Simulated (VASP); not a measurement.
# VASP 6.6.1 run: LaSb

INCAR

```
NSW = 0
LREAL = .FALSE.
ISPIN = 2
PREC = Accurate
ENCUT = 520
NELM = 120
LASPH = .TRUE.
NBANDS = 15
LCHARG = .FALSE.
EDIFF = 1E-7
SIGMA = 0.1
MAGMOM = 2 -2
ISMEAR = -4
IBRION = -1
LWAVE = .FALSE.
ISIF = 2
GGA = CA
```

KPOINTS

```
KPOINTS created by Atomic Simulation Environment
0
Gamma
6 6 6
0 0 0
```

POSCAR

```
La Sb
 1.0000000000000000
     0.0000000000000000    3.2813904468896595    3.2813904468896595
     3.2813904468896595    0.0000000000000000    3.2813904468896595
     3.2813904468896595    3.2813904468896595    0.0000000000000000
 La  Sb
   1   1
Cartesian
  0.0000000000000000  0.0000000000000000 -0.0000000000000000
  3.2813904468896595  3.2813904468896595  3.2813904468896595
```

The recommended LDA PAW datasets give the neutral cell 16 valence electrons.

Command

```
mpirun -np 1 vasp_std
```

Problem. How does this run end, and what does it give?

Solution. It converged. Results: pressure -3.6 GPa; magnetic moment of the cell 0.00 μB.

OSZICAR

```
N       E                     dE             d eps       ncg     rms          rms(c)
DAV:   1     0.129448449577E+03    0.12945E+03   -0.54589E+03   960   0.125E+03
DAV:   2     0.224850046815E+01   -0.12720E+03   -0.11757E+03  1238   0.186E+02
DAV:   3    -0.114332698782E+02   -0.13682E+02   -0.13061E+02  1349   0.960E+01
DAV:   4    -0.123070066662E+02   -0.87374E+00   -0.86944E+00  1748   0.200E+01
DAV:   5    -0.123387604447E+02   -0.31754E-01   -0.31743E-01  1261   0.333E+00    0.668E+00
DAV:   6    -0.128476017509E+02   -0.50884E+00   -0.83720E-01  1514   0.424E+00    0.255E+00
DAV:   7    -0.128397996629E+02    0.78021E-02   -0.10036E-01  1703   0.204E+00    0.160E+00
DAV:   8    -0.128342762095E+02    0.55235E-02   -0.17915E-02  1715   0.115E+00    0.832E-01
DAV:   9    -0.128300323952E+02    0.42438E-02   -0.22597E-03  1760   0.524E-01    0.178E-01
DAV:  10    -0.128300616823E+02   -0.29287E-04   -0.55935E-04  1424   0.160E-01    0.675E-02
DAV:  11    -0.128300663246E+02   -0.46423E-05   -0.13312E-04  1655   0.938E-02    0.402E-02
DAV:  12    -0.128300719214E+02   -0.55968E-05   -0.16710E-05  1694   0.244E-02    0.189E-02
DAV:  13    -0.128300731997E+02   -0.12783E-05   -0.32765E-06  1686   0.103E-02    0.731E-03
DAV:  14    -0.128300734765E+02   -0.27680E-06   -0.75943E-07  1672   0.830E-03    0.243E-03
DAV:  15    -0.128300732993E+02    0.17723E-06   -0.12238E-07  1295   0.469E-03    0.706E-04
DAV:  16    -0.128300732980E+02    0.12753E-08   -0.21102E-08   641   0.223E-03
   1 F= -.12830073E+02 E0= -.12830073E+02  d E =0.000000E+00  mag=     0.0000
```

On sound settings LDA gives a gap of -0.38 eV on its mesh and a pressure of -3.8 GPa for the intended cell.

Time and hardware: the VASP run behind this (2 atoms in its input) took 55 s of wall time on one MPI rank of Intel Xeon Platinum 8488C. The host was shared with other jobs.
